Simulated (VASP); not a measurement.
Computed with PBE GGA, VASP's PBE PAW potentials (set 64) (plane waves; VASP).

Input for VASP

### KPOINTS
```
Automatic
0
gamma
 7 10 1
0 0 0
```

**INCAR**
```
SYSTEM = Os(100) slab
PREC = Normal
ENCUT = 400
EDIFF = 1E-5
NELM = 100
ALGO = Normal
LREAL = .FALSE.
LASPH = .TRUE.
ISMEAR = 1
SIGMA = 0.1
GGA = PE
LMAXMIX = 6
LWAVE = .TRUE.
LCHARG = .FALSE.
NELMIN = 4
LDIPOL = .TRUE.
IDIPOL = 3
DIPOL = 0.5 0.5 0.5
IBRION = 2
ISIF = 2
NSW = 50
EDIFFG = -0.03
```

### POSCAR
```
Os(100) slab
1.0
  4.3415976662   0.0000000000   0.0000000000
  0.0000000000   2.7554222501   0.0000000000
  0.0000000000   0.0000000000  24.6847449467
Os
8
Direct
  0.2500000000   0.5000000000   0.3711070000
  0.7500000000   0.0000000000   0.3388840000
  0.2500000000   0.0000000000   0.4677770000
  0.7500000000   0.5000000000   0.4355540000
  0.2500000000   0.5000000000   0.5644460000
  0.7500000000   0.0000000000   0.5322230000
  0.2500000000   0.0000000000   0.6611160000
  0.7500000000   0.5000000000   0.6288930000
```

POTCAR, in this order: Os (PBE.64 set). Program: vasp_std.

Unless said otherwise, spin-orbit coupling is left out, though it shifts the bands of the heavy elements here.

### Question
Estimate the energy per atom (σ→0), band gap (on the k-mesh).

### Answer

```yaml
energy per atom (σ→0): -10.608 eV/atom
band gap (on the k-mesh): none (metal, semimetal or under 0.01 eV)
```

### OSZICAR
```
...
DAV:   1    -0.848633643460E+02   -0.11059E-02   -0.90996E-01  1824   0.422E+00    0.165E-01
DAV:   2    -0.848640947517E+02   -0.73041E-03   -0.69937E-03  2700   0.691E-01    0.196E-01
DAV:   3    -0.848638817654E+02    0.21299E-03   -0.57882E-03  3296   0.468E-01    0.183E-01
DAV:   4    -0.848635769760E+02    0.30479E-03   -0.82243E-04  3268   0.187E-01    0.121E-01
DAV:   5    -0.848636078633E+02   -0.30887E-04   -0.45838E-04  3040   0.115E-01    0.856E-02
DAV:   6    -0.848635284232E+02    0.79440E-04   -0.72584E-04  3112   0.152E-01    0.228E-02
DAV:   7    -0.848635237825E+02    0.46407E-05   -0.78907E-05  2442   0.578E-02
   7 F= -.84863524E+02 E0= -.84861454E+02  d E =-.503005E-02
```

The cell is a thin slab with vacuum, built from Os (hcp): (100) face.
